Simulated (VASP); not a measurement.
VASP runs on CsSnI3 (space group Pnma) share one base input (PBE GGA, plane waves, VASP's PBE PAW potentials (set 64)) and change the settings named in each case.

POSCAR:
```
CsSnI3
1.0
 10.4916930000   0.0000000000   0.0000000000
  0.0000000000   4.7349420000   0.0000000000
  0.0000000000   0.0000000000  17.7849540000
Cs Sn I
4 4 12
Direct
  0.5841500000   0.2500000000   0.1699000000
  0.4158500000   0.7500000000   0.8301000000
  0.9158500000   0.7500000000   0.6699000000
  0.0841500000   0.2500000000   0.3301000000
  0.8413600000   0.2500000000   0.9381000000
  0.1586400000   0.7500000000   0.0619000000
  0.6586400000   0.7500000000   0.4381000000
  0.3413600000   0.2500000000   0.5619000000
  0.5268500000   0.7500000000   0.6156000000
  0.4731500000   0.2500000000   0.3844000000
  0.9731500000   0.2500000000   0.1156000000
  0.0268500000   0.7500000000   0.8844000000
  0.7940100000   0.7500000000   0.2913600000
  0.2059900000   0.2500000000   0.7086400000
  0.7059900000   0.2500000000   0.7913600000
  0.2940100000   0.7500000000   0.2086400000
  0.6661100000   0.7500000000   0.9986300000
  0.3338900000   0.2500000000   0.0013700000
  0.8338900000   0.2500000000   0.4986300000
  0.1661100000   0.7500000000   0.5013700000
```

**INCAR**
```
! general
SYSTEM   =  CsSnI3
PREC     =  Accurate
ENCUT    =  300
LREAL    =  Auto
LASPH    =  T

! electronic loop
EDIFF    =  1E-6
NELM     =  100
ALGO     =  Normal
LMAXMIX  =  4

! smearing
ISMEAR   =  0
SIGMA    =  0.01

! functional
GGA      =  PE

! ions
ISIF     =  2

! output
LWAVE    =  F
LCHARG   =  F
```

File KPOINTS:
```
Automatic mesh
0
Gamma
2 3 1
0 0 0
```

POTCAR, in this order: Cs_sv Sn_d I (PBE.64 set). Program: vasp_std.

```json
[
 {"change": "base run", "E(σ→0) (eV/atom)": "-2.8072", "pressure (GPa)": "1.00", "largest force (eV/Å)": "0.176"},
 {"change": "ENCUT = 180", "E(σ→0) (eV/atom)": "-2.7186", "pressure (GPa)": "-6.14", "largest force (eV/Å)": "0.181"},
 {"change": "EDIFF = 1E-01", "E(σ→0) (eV/atom)": "-2.8067", "pressure (GPa)": "0.90", "largest force (eV/Å)": "0.158"},
 {"change": "EDIFF = 1E-02", "E(σ→0) (eV/atom)": "-2.8070", "pressure (GPa)": "1.17", "largest force (eV/Å)": "0.180"},
 {"change": "EDIFF = 1E-03", "E(σ→0) (eV/atom)": "-2.8071", "pressure (GPa)": "1.05", "largest force (eV/Å)": "0.181"},
 {"change": "EDIFF = 1E-04", "E(σ→0) (eV/atom)": "-2.8072", "pressure (GPa)": "1.00", "largest force (eV/Å)": "0.176"},
 {"change": "EDIFF = 1E-05", "E(σ→0) (eV/atom)": "-2.8072", "pressure (GPa)": "1.00", "largest force (eV/Å)": "0.176"},
 {"change": "EDIFF = 1E-06", "E(σ→0) (eV/atom)": "-2.8072", "pressure (GPa)": "1.00", "largest force (eV/Å)": "0.176"},
 {"change": "EDIFF = 1E-08", "E(σ→0) (eV/atom)": "-2.8072", "pressure (GPa)": "1.00", "largest force (eV/Å)": "0.176"},
 {"change": "EDIFF = 1E-10", "E(σ→0) (eV/atom)": "-2.8072", "pressure (GPa)": "1.00", "largest force (eV/Å)": "0.176"},
 {"change": "EDIFF = 1E-12 (not converged)", "E(σ→0) (eV/atom)": "-2.8072", "pressure (GPa)": "1.00", "largest force (eV/Å)": "0.176"}
]
```

From EDIFF = 1E-04 down, the pressure and the largest force no longer move in the digits shown. At looser thresholds the electronic loop stops early, and both can land on either side of their converged values.

Energies of different potentials or functionals have different zeros.  Unless said otherwise, spin-orbit coupling is left out, though it shifts the bands of the heavy elements here.

Left out are runs that ran out of time, are held back, or changed the cell or the kind of run, fixed moments of cells without a moment, rows past the twelfth, gaps on odd meshes, pressures of charged cells and columns that move by less than the noise.

The structure comes from a computed database's CsSnI3 entry; how it stands against other phases isn't given here. The cell was not relaxed at this level, forces remain on its atoms, its lattice was scaled by up to 2.5 %.
